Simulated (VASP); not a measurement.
A convergence study with VASP on WSe2 (atoms displaced from the space group 194 structure): one setting is varied, all else stays as given below, so the limit is that of these other settings. The cell's lengths are 1 % over those of the tabulated start and one atom is moved, so it is off equilibrium.

```yaml
crystal:
  lattice:
    - [1.65640, -2.86897, 0.00000]
    - [1.65640, 2.86897, 0.00000]
    - [0.00000, 0.00000, 13.08960]
  atoms:
    - { symbol: W, position: [0.33333, 0.66667, 0.25000] }
    - { symbol: W, position: [0.66667, 0.33333, 0.75000] }
    - { symbol: Se, position: [0.33333, 0.66667, 0.87900] }
    - { symbol: Se, position: [0.66667, 0.33333, 0.37900] }
    - { symbol: Se, position: [0.66667, 0.33333, 0.12100] }
    - { symbol: Se, position: [0.35163, 0.68496, 0.62100] }
```

The numbers are results of PBE GGA, VASP's PBE PAW potentials (set 64) (plane waves; VASP 6.6.1), not measurements. The tightest run used: 1000 eV cut-off, 9×9×2 Γ-centred mesh, Gaussian smearing of 0.050 eV, potentials W_sv Se.

Unless said otherwise, spin-orbit coupling is left out, though it shifts the bands of the heavy elements here. Gaps are read on the run's mesh, which can miss a band edge.

Question: The settings run are ENCUT = 150; ENCUT = 250; ENCUT = 350; ENCUT = 450; ENCUT = 550; ENCUT = 600; ENCUT = 650; ENCUT = 700; ENCUT = 750; ENCUT = 800; ENCUT = 850; ENCUT = 1000. From which on does the stress (every component) stay within 0.5 GPa of the tightest run?

Answer: From ENCUT = 250 on: it is off by 0.41 there and by no more than 0.5 in any finer run, while ENCUT = 150 is off by 31.25.
| setting | E (eV/atom) | pressure (GPa) | largest force (eV/Å) | gap on the mesh (eV) | plane waves | difference judged (GPa) |
|---|---|---|---|---|---|---|
| ENCUT = 150 | -7.1722 | -30.36 | 0.705 | 1.122 | 549 | 31.25 |
| ENCUT = 250 | -7.1910 | 0.41 | 0.531 | 1.069 | 1150 | 0.41 |
| ENCUT = 350 | -7.1920 | 0.68 | 0.533 | 1.068 | 1878 | 0.12 |
| ENCUT = 450 | -7.1925 | 0.77 | 0.533 | 1.068 | 2713 | 0.03 |
| ENCUT = 550 | -7.1926 | 0.79 | 0.533 | 1.068 | 3665 | 0.01 |
| ENCUT = 600 | -7.1927 | 0.80 | 0.533 | 1.068 | 4205 | 0.00 |
| ENCUT = 650 | -7.1927 | 0.80 | 0.533 | 1.068 | 4714 | 0.00 |
| ENCUT = 700 | -7.1928 | 0.80 | 0.533 | 1.068 | 5277 | 0.00 |
| ENCUT = 750 | -7.1928 | 0.80 | 0.534 | 1.068 | 5861 | 0.00 |
| ENCUT = 800 | -7.1928 | 0.80 | 0.534 | 1.068 | 6456 | 0.00 |
| ENCUT = 850 | -7.1928 | 0.80 | 0.534 | 1.068 | 7030 | 0.00 |
| ENCUT = 1000 | -7.1928 | 0.80 | 0.534 | 1.069 | 8984 | 0.00 |

Left out are rungs that failed or repeat a setting and relaxations that didn't move; long series are thinned to 24 rows.

The compound is WSe2 in the 2H layered structure. The cell was not relaxed at this level, it is distorted from the ideal structure.
